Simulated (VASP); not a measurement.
VASP input:

**INCAR**
```
SYSTEM = AlB2
PREC = Accurate
ENCUT = 520
EDIFF = 1E-6
NELM = 100
ALGO = Normal
LREAL = .FALSE.
LASPH = .TRUE.
ISMEAR = 1
SIGMA = 0.1
GGA = PE
LWAVE = .FALSE.
LCHARG = .FALSE.
ISIF = 2
IBRION = 2
NSW = 40
EDIFFG = -0.01
```

**POSCAR**
```
AlB2
1
    1.5050000000    -2.6067360000     0.0000000000
    1.5050000000     2.6067360000     0.0000000000
    0.0000000000     0.0000000000     3.2600000000
Al B
1 2
Selective dynamics
Direct
  0.0302765719   0.0494576474   0.0000000000 F F F
  0.3333330000   0.6666670000   0.5000000000 F F F
  0.6666670000   0.3333330000   0.5000000000 F F F
```

### KPOINTS
```
Automatic mesh
0
Gamma
9 9 7
0 0 0
```

POTCAR, in this order: Al B (PBE.64 set). Program: vasp_std.

The run wrote:

### standard output
```
 POSCAR found type information on POSCAR AlB
 POSCAR found :  2 types and       3 ions
 Reading from existing POTCAR
 Reading from existing POTCAR
 LDA part: xc-table for (Slater+PW92), standard interpolation
 POSCAR, INCAR and KPOINTS ok, starting setup
 WAVECAR not read
 entering main loop
       N       E                     dE             d eps       ncg     rms          rms(c)
DAV:   1     0.479336319439E+01    0.47934E+01   -0.39189E+03  2840   0.873E+02
DAV:   2    -0.185199432126E+02   -0.23313E+02   -0.21993E+02  3784   0.120E+02
DAV:   3    -0.188051838421E+02   -0.28524E+00   -0.28295E+00  3480   0.158E+01
DAV:   4    -0.188061214375E+02   -0.93760E-03   -0.93767E-03  4144   0.681E-01
DAV:   5    -0.188061220864E+02   -0.64888E-06   -0.64860E-06  3656   0.132E-02    0.552E+00
DAV:   6    -0.174393207922E+02    0.13668E+01   -0.29495E+00  2984   0.102E+01    0.261E+00
DAV:   7    -0.172354177549E+02    0.20390E+00   -0.10577E+00  3656   0.605E+00    0.897E-01
DAV:   8    -0.172343872630E+02    0.10305E-02   -0.52170E-02  2952   0.185E+00    0.355E-01
DAV:   9    -0.172313835530E+02    0.30037E-02   -0.13945E-02  3232   0.700E-01    0.671E-02
DAV:  10    -0.172313983866E+02   -0.14834E-04   -0.18441E-04  3848   0.141E-01    0.423E-02
DAV:  11    -0.172313911172E+02    0.72694E-05   -0.36690E-05  3240   0.395E-02    0.213E-03
DAV:  12    -0.172313909298E+02    0.18744E-06   -0.93352E-07  2608   0.863E-03
   1 F= -.17231391E+02 E0= -.17231087E+02  d E =-.172314E+02
 curvature:   0.00 expect dE= 0.000E+00 dE for cont linesearch  0.000E+00
 trial: gam= 0.00000 g(F)=  0.000E+00 g(S)=  0.000E+00 ort = 0.000E+00 (trialstep = 0.100E+01)
 search vector abs. value=  0.100E-09
 reached required accuracy - stopping structural energy minimisation
```

### OUTCAR
```
------------------------ aborting loop because EDIFF is reached ----------------------------------------
  FORCE on cell =-STRESS in cart. coord.  units (eV):
  Direction    XX          YY          ZZ          XY          YZ          ZX
  --------------------------------------------------------------------------------------
  Total        0.1965929      0.0818800      0.5004631      0.0588496      0.0000000      0.0000000
  in kB       12.3139436      5.1286985     31.3473976      3.6861523      0.0000000      0.0000000
  external PRESSURE =      16.2633466 kB  Pullay stress =       0.0000000 kB
  volume of cell :       25.58
      direct lattice vectors                 reciprocal lattice vectors
     1.505000000 -2.606736000  0.000000000     0.332225914 -0.191810755  0.000000000
     1.505000000  2.606736000  0.000000000     0.332225914  0.191810755  0.000000000
     0.000000000  0.000000000  3.260000000     0.000000000  0.000000000  0.306748466
 POSITION                                       TOTAL-FORCE (eV/Angst)
 -----------------------------------------------------------------------------------
      0.12000      0.05000      0.00000        -0.459832     -0.191614      0.000000
      1.50500      0.86891      1.63000         0.256266      0.121894      0.000000
      1.50500     -0.86891      1.63000         0.203567      0.069719      0.000000
 -----------------------------------------------------------------------------------
    total drift:                               -0.000045     -0.000020     -0.000000
  FREE ENERGIE OF THE ION-ELECTRON SYSTEM (eV)
  ---------------------------------------------------
  free  energy   TOTEN  =       -17.2313909298 eV

  energy  without entropy=      -17.2304780923  energy(sigma->0) =      -17.23108665

 reached required accuracy - stopping structural energy minimisation
```
(Selected blocks of OUTCAR.)

The run ends quietly. Is anything wrong with it?

The cause: selective dynamics freezes every atom. The run ends without an error. Against the sound run, the energy per atom (σ→0) goes up by 0.011 eV/atom; the pressure rises by 0.90 GPa; the largest force increases by 0.488 eV/Å. To mend it, correct POSCAR.
**POSCAR**
```
AlB2
1
    1.5050000000    -2.6067360000     0.0000000000
    1.5050000000     2.6067360000     0.0000000000
    0.0000000000     0.0000000000     3.2600000000
Al B
1 2
Direct
  0.0302765719   0.0494576474   0.0000000000
  0.3333330000   0.6666670000   0.5000000000
  0.6666670000   0.3333330000   0.5000000000
```
The mended run (PBE GGA, plane waves, VASP's PBE PAW potentials (set 64)) converges, and its OSZICAR ends with
```
   5 F= -.17263565E+02 E0= -.17263315E+02  d E =-.130166E-02
```

The compound is AlB2 in the AlB2 type structure. The cell was not relaxed at this level, atoms are displaced from their ideal sites. The electron count is odd and the run is not spin-polarised, which forces a metal.
